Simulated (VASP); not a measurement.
# BaTiS3 (Pm-3m) in VASP: single point with PBEsol

Aim: the single point of BaTiS3 with PBEsol.

All numbers are computed with VASP 6.6.1; they aren't measurements. Logs are shortened: lines on timing, memory, paths and dates and some standing lists are left out, and cuts for length are marked.

## Step 1: The cell of the first run

Symmetry: Pm-3m, No. 221, cubic system. Conventional cell: a = 4.900 Å, b = 4.900 Å, c = 4.900 Å, α = 90.00°, β = 90.00°, γ = 90.00°. Within 4.6 Å of Ba (site symmetry m-3m) lie 12 S at 3.46 Å and 8 Ti at 4.24 Å. Ti (site symmetry m-3m) has 6 S at 2.45 Å within 3.2 Å. S (site symmetry 4/mmm) has 2 Ti at 2.45 Å within 3.2 Å.

## Step 2: Single point, PBEsol

File INCAR:

```
SYSTEM = BaTiS3
PREC = Accurate
ENCUT = 500
EDIFF = 1E-6
ISMEAR = 0
SIGMA = 0.05
LREAL = .False.
LASPH = .True.
NELM = 120
ALGO = Normal
ISIF = 2
LWAVE = .False.
LCHARG = .False.
GGA = PS
NBANDS = 28
GGA_COMPAT = .False.
```

File KPOINTS:

```
Automatic mesh
0
Gamma
  4 4 4
  0 0 0
```

File POSCAR:

```
BaTiS3
1.0
    4.9000000000      0.0000000000      0.0000000000
    0.0000000000      4.9000000000      0.0000000000
    0.0000000000      0.0000000000      4.9000000000
Ba Ti S
1 1 3
Direct
    0.0000000000      0.0000000000      0.0000000000
    0.5000000000      0.5000000000      0.5000000000
    0.5000000000      0.5000000000      0.0000000000
    0.5000000000      0.0000000000      0.5000000000
    0.0000000000      0.5000000000      0.5000000000
```

Potentials or basis: VASP PAW PBE potentials, release 64 (Ba_sv, Ti_sv, S).

Launch:

```sh
> cat potpaw_PBE.64/Ba_sv/POTCAR potpaw_PBE.64/Ti_sv/POTCAR potpaw_PBE.64/S/POTCAR > POTCAR
> mpirun -np 1 vasp_std > vasp.out
```

OUTCAR:

```text
SYSTEM = BaTiS3
   PREC = Accurate
   ENCUT = 500
   EDIFF = 1E-6
   ISMEAR = 0
   LREAL = .False.
   LASPH = .True.
   NELM = 120
   ISIF = 2
   GGA = PS

 ion  position               nearest neighbor table
   1  0.000  0.000  0.000-   3 3.46   4 3.46   5 3.46   4 3.46   5 3.46   3 3.46   5 3.46   5 3.46
                             3 3.46   4 3.46   4 3.46   3 3.46
   2  0.500  0.500  0.500-   3 2.45   4 2.45   5 2.45   3 2.45   4 2.45   5 2.45
   3  0.500  0.500  0.000-   2 2.45   2 2.45   1 3.46   1 3.46   1 3.46   1 3.46
   4  0.500  0.000  0.500-   2 2.45   2 2.45   1 3.46   1 3.46   1 3.46   1 3.46
   5  0.000  0.500  0.500-   2 2.45   2 2.45   1 3.46   1 3.46   1 3.46   1 3.46

  LATTYP: Found a simple cubic cell.
 ALAT       =     4.9000000000

  Lattice vectors:

 A1 = (   4.9000000000,   0.0000000000,   0.0000000000)
 A2 = (   0.0000000000,   4.9000000000,   0.0000000000)
 A3 = (   0.0000000000,   0.0000000000,   4.9000000000)

Analysis of symmetry for initial positions (statically):
=====================================================================
 Subroutine PRICEL returns:
 Original cell was already a primitive cell.

 Routine SETGRP: Setting up the symmetry group for a
 simple cubic supercell.

 Subroutine GETGRP returns: Found 48 space group operations
 (whereof 48 operations were pure point group operations)
 out of a pool of 48 trial point group operations.

The static configuration has the point symmetry O_h .

Analysis of symmetry for dynamics (positions and initial velocities):
=====================================================================
 Subroutine PRICEL returns:
 Original cell was already a primitive cell.

 Routine SETGRP: Setting up the symmetry group for a
 simple cubic supercell.

 Subroutine GETGRP returns: Found 48 space group operations
 (whereof 48 operations were pure point group operations)
 out of a pool of 48 trial point group operations.

The dynamic configuration has the point symmetry O_h .

 Subroutine INISYM returns: Found 48 space group operations
 (whereof 48 operations are pure point group operations),
 and found     1 'primitive' translations

----------------------------------------------------------------------------------------

                                     Primitive cell

  volume of cell :     117.6490

  direct lattice vectors                    reciprocal lattice vectors
     4.900000000  0.000000000  0.000000000     0.204081633  0.000000000  0.000000000
     0.000000000  4.900000000  0.000000000     0.000000000  0.204081633  0.000000000
     0.000000000  0.000000000  4.900000000     0.000000000  0.000000000  0.204081633

  length of vectors
     4.900000000  4.900000000  4.900000000     0.204081633  0.204081633  0.204081633

  position of ions in fractional coordinates (direct lattice)
     0.000000000  0.000000000  0.000000000
     0.500000000  0.500000000  0.500000000
     0.500000000  0.500000000  0.000000000
     0.500000000  0.000000000  0.500000000
     0.000000000  0.500000000  0.500000000

  ion indices of the primitive-cell ions
   primitive index   ion index
                 1           1
                 2           2
                 3           3
                 4           4
                 5           5

----------------------------------------------------------------------------------------

 KPOINTS: Automatic mesh

Automatic generation of k-mesh.
 Grid dimensions read from file:
 generate k-points for:    4    4    4

 Generating k-lattice:

  Cartesian coordinates                     Fractional coordinates (reciprocal lattice)
     0.051020408  0.000000000  0.000000000     0.250000000  0.000000000  0.000000000
     0.000000000  0.051020408  0.000000000     0.000000000  0.250000000  0.000000000
     0.000000000  0.000000000  0.051020408     0.000000000  0.000000000  0.250000000

  Length of vectors
     0.051020408  0.051020408  0.051020408

  Shift w.r.t. Gamma in fractional coordinates (k-lattice)
     0.000000000  0.000000000  0.000000000

 Subroutine IBZKPT returns following result:
 ===========================================

 Found     10 irreducible k-points:

 Following reciprocal coordinates:
            Coordinates               Weight
  0.000000  0.000000  0.000000      1.000000
  0.250000  0.000000  0.000000      6.000000
  0.500000  0.000000  0.000000      3.000000
  0.250000  0.250000  0.000000     12.000000
  0.500000  0.250000  0.000000     12.000000
  0.500000  0.500000  0.000000      3.000000
  0.250000  0.250000  0.250000      8.000000
  0.500000  0.250000  0.250000     12.000000
  0.500000  0.500000  0.250000      6.000000
  0.500000  0.500000  0.500000      1.000000
   k-points           NKPTS =     10   k-points in BZ     NKDIM =     10   number of bands    NBANDS=     28
   number of dos      NEDOS =    301   number of ions     NIONS =      5
   total plane-waves  NPLWV =  46656
   dimension x,y,z NGX =    36 NGY =   36 NGZ =   36
   dimension x,y,z NGXF=    72 NGYF=   72 NGZF=   72
   ions per type =               1   1   3
   NGX,Y,Z   is equivalent  to a cutoff of  12.21, 12.21, 12.21 a.u.
   NGXF,Y,Z  is equivalent  to a cutoff of  24.43, 24.43, 24.43 a.u.
 SYSTEM =  BaTiS3
   PREC   = accura    normal or accurate (medium, high low for compatibility)
   ISTART =      0    job   : 0-new  1-cont  2-samecut
   ICHARG =      2    charge: 1-file 2-atom 10-const
   ISPIN  =      1    spin polarized calculation?
   LNONCOLLINEAR =      F non collinear calculations
   LSORBIT =      F    spin-orbit coupling
   LASPH  =      T    aspherical Exc in radial PAW
   ENCUT  =  500.0 eV  36.75 Ry    6.06 a.u.   8.93  8.93  8.93*2*pi/ulx,y,z
   NELM   =    120;   NELMIN=  2; NELMDL= -5     # of ELM steps
   EDIFF  = 0.1E-05   stopping-criterion for ELM
   LREAL  =      F    real-space projection
   EDIFFG = 0.1E-04   stopping-criterion for IOM
   NSW    =      0    number of steps for IOM
   IBRION =     -1    ionic relax: 0-MD 1-quasi-New 2-CG
   NFREE  =      0    steps in history (QN), initial steepest desc. (CG)
   ISIF   =      2    stress and relaxation
   ISYM   =      2    0-nonsym 1-usesym 2-fastsym
   POTIM  = 0.5000    time-step for ionic-motion
   TEBEG  =    0.0;   TEEND  =   0.0 temperature during run
   PSTRESS=    0.0 pullay stress
   NELECT =      40.0000    total number of electrons
   NUPDOWN=      -1.0000    fix difference up-down
   EMIN   =  10.00;   EMAX   =-10.00  energy-range for DOS
   EFERMI =   0.00;   METHOD = LEGACY
   ISMEAR =     0;   SIGMA  =   0.05  broadening in eV -4-tet -1-fermi 0-gaus
   EFERMI_NEDOS =   21; number of points for ismear=-14 and -15
   IALGO  =     38    algorithm
   IMIX   =      4    mixing-type and parameters
     AMIX     =   0.40;   BMIX     =  1.00
     AMIX_MAG =   1.60;   BMIX_MAG =  1.00
  volume/ion in A,a.u.               =      23.53       158.79
  Fermi-wavevector in a.u.,A,eV,Ry     =   1.142612  2.159223 17.763249  1.305562
  Thomas-Fermi vector in A             =   2.279309
   LORBIT       =      0    0 simple, 1 ext, 2 COOP (PROOUT), +10 PAW based schemes
   GGA     = PS    functional components
   LHFCALC =     F    Hartree Fock is set to
   AEXX    =    0.0000 exact exchange contribution
   IVDW    =     0    specifies the selected vdW correction
   LEPSILON=     F    determine dielectric tensor
   LRPA    =     F    only Hartree local field effects (RPA)
 non-spin polarized calculation
 Gauss-broadening in eV      SIGMA  =   0.05
  energy-cutoff  :      500.00
  volume of cell :      117.65
 maximum number of plane-waves:      3016
 NGX is ok and might be reduce to    36
   NGX = 17   NGY = 17   NGZ = 17

 number of electron      39.9999999 magnetization

 Free energy of the ion-electron system (eV)
  ---------------------------------------------------
  ext. energy  EPLUGINS =         0.00000000
  ---------------------------------------------------
  free energy    TOTEN  =       -31.82877935 eV

  energy without entropy =      -31.82224495  energy(sigma->0) =      -31.82551215

 E-fermi :   4.0738     XC(G=0):  -9.8089

 val. band max:        4.0654974193   @ k =   0.2500   0.0000   0.0000
 cond. band min:       4.0824397015   @ k =   0.5000   0.5000   0.2500
 fundamental gap:      0.0169422821
 Fermi energy:         4.0737531927

 k-point     1 :       0.0000    0.0000    0.0000
  band No.  band energies     occupation
      1     -53.4645      2.00000
      2     -29.7851      2.00000
      3     -29.7851      2.00000
      4     -29.7851      2.00000
      5     -23.0819      2.00000
      6      -8.7923      2.00000
[... 20 lines left out ...]
     27       6.8423      0.00000
     28       7.6372      0.00000

 k-point     2 :       0.2500    0.0000    0.0000
  band No.  band energies     occupation
      1     -53.4644      2.00000
      2     -29.7870      2.00000
      3     -29.7850      2.00000
      4     -29.7850      2.00000
      5     -23.0790      2.00000
      6      -9.0068      2.00000
[... 20 lines left out ...]
     27       7.8456      0.00000
     28       8.1790      0.00000

 k-point     3 :       0.5000    0.0000    0.0000
  band No.  band energies     occupation
      1     -53.4644      2.00000
      2     -29.7889      2.00000
      3     -29.7850      2.00000
      4     -29.7850      2.00000
      5     -23.0762      2.00000
      6      -9.1721      2.00000
[... 20 lines left out ...]
     27       8.5035      0.00000
     28       8.9889      0.00000

 k-point     4 :       0.2500    0.2500    0.0000
  band No.  band energies     occupation
      1     -53.4644      2.00000
      2     -29.7870      2.00000
      3     -29.7870      2.00000
      4     -29.7850      2.00000
      5     -23.0763      2.00000
      6      -8.9522      2.00000
[... 144 lines left out ...]
     27       9.0062      0.00000
     28       9.2376      0.00000

 k-point     9 :       0.5000    0.5000    0.2500
  band No.  band energies     occupation
      1     -53.4643      2.00000
      2     -29.7888      2.00000
      3     -29.7888      2.00000
      4     -29.7868      2.00000
      5     -23.0687      2.00000
      6      -8.5624      2.00000
[... 20 lines left out ...]
     27       9.0572      0.00000
     28       9.0572      0.00000

 k-point    10 :       0.5000    0.5000    0.5000
  band No.  band energies     occupation
      1     -53.4643      2.00000
      2     -29.7888      2.00000
      3     -29.7888      2.00000
      4     -29.7888      2.00000
      5     -23.0664      2.00000
      6      -8.3569      2.00000
[... 20 lines left out ...]
     27       8.2839      0.00000
     28       9.1806      0.00000

------------------------ aborting loop because EDIFF is reached ----------------------------------------

  FORCE on cell =-STRESS in cart. coord.  units (eV):
  Direction    XX          YY          ZZ          XY          YZ          ZX
  --------------------------------------------------------------------------------------
  -------------------------------------------------------------------------------------
  Total       -4.1838981     -4.1838981     -4.1838981      0.0000000      0.0000000     -0.0000000
  in kB      -56.9775062    -56.9775062    -56.9775062      0.0000000      0.0000000     -0.0000000
  external PRESSURE =     -56.9775062 kB  Pullay stress =       0.0000000 kB

 VOLUME and BASIS-vectors are now :
 -----------------------------------------------------------------------------
  energy-cutoff  :      500.00
  volume of cell :      117.65
      direct lattice vectors                 reciprocal lattice vectors
     4.900000000  0.000000000  0.000000000     0.204081633  0.000000000  0.000000000
     0.000000000  4.900000000  0.000000000     0.000000000  0.204081633  0.000000000
     0.000000000  0.000000000  4.900000000     0.000000000  0.000000000  0.204081633

 POSITION                                       TOTAL-FORCE (eV/Angst)
 -----------------------------------------------------------------------------------
      0.00000      0.00000      0.00000         0.000000      0.000000      0.000000
      2.45000      2.45000      2.45000         0.000000      0.000000      0.000000
      2.45000      2.45000      0.00000         0.000000      0.000000      0.000000
      2.45000      0.00000      2.45000         0.000000      0.000000      0.000000
      0.00000      2.45000      2.45000         0.000000      0.000000      0.000000
 -----------------------------------------------------------------------------------
    total drift:                                0.000000      0.000000      0.000000

  FREE ENERGIE OF THE ION-ELECTRON SYSTEM (eV)
  ---------------------------------------------------
  free  energy   TOTEN  =       -31.8287793482 eV

  energy  without entropy=      -31.8222449493  energy(sigma->0) =      -31.82551215
```

Wall time 39 s (1 thread of Intel Xeon 8481C, shared host); peak memory 0.22 GiB.

Results:

| Item | Value |
| --- | --- |
| Free energy | -31.8288 eV |
| Pressure | -5.7 GPa |
| Band gap on the k mesh | zero (bands 20 and 21 overlap by 0.14 eV) |

Caveat: the cell stands under tension; the PAW data sets were made with another functional, which shifts forces and pressure a little; spin-orbit coupling is left out, which moves the levels of the heavy elements.
